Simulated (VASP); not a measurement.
Data:

```xyz
12
Lattice="3.5597 0.0000 0.0000 -1.7798 3.0828 0.0000 0.0000 0.0000 26.4904" Properties=species:S:1:pos:R:3 pbc="T T T"
O      0.0000     2.0552     8.1589
O      0.0000     0.0000    11.0653
O      1.7798     1.0276     9.6121
O      1.7798     1.0276    13.9718
O      0.0000     2.0552    12.5186
O      0.0000     2.0552    16.8783
O      0.0000     0.0000    15.4250
O      1.7798     1.0276    18.3315
Hf     0.0000     0.0000     8.8855
Hf     1.7798     1.0276    11.7919
Hf     0.0000     2.0552    14.6984
Hf     0.0000     0.0000    17.6049
```

Method: r2SCAN meta-GGA, VASP's PBE PAW potentials (set 64) (plane waves; VASP). Numerical set-up: PREC = Normal, EDIFF = 1E-5, 450 eV cut-off, 7×7×1 Γ-centred mesh, Gaussian smearing of 0.050 eV, potentials O Hf_pv.

The ions are relaxed. Give the cell that the relaxation ends in.

```xyz
12
Lattice="3.5597 0.0000 0.0000 -1.7798 3.0828 0.0000 0.0000 0.0000 26.4904" Properties=species:S:1:pos:R:3 pbc="T T T"
O      0.0000     2.0552     8.1371
O     -1.7798     3.0828    11.0440
O      1.7798     1.0276     9.6483
O      1.7798     1.0276    13.9857
O      0.0000     2.0552    12.5046
O      0.0000     2.0552    16.8421
O      0.0000     0.0000    15.4464
O      1.7798     1.0276    18.3532
Hf    -1.7798     3.0828     8.9215
Hf     1.7798     1.0276    11.7789
Hf     0.0000     2.0552    14.7115
Hf     0.0000     0.0000    17.5689
```

How much energy does the relaxation gain?

The energy (σ→0) changes by -5.1 meV/atom, in 13 ionic steps.

The cell is a thin slab with vacuum, built from HfO2 (fluorite, the high-temperature cubic form, which is unstable at 0 K; the monoclinic form is the stable one): (111) face.
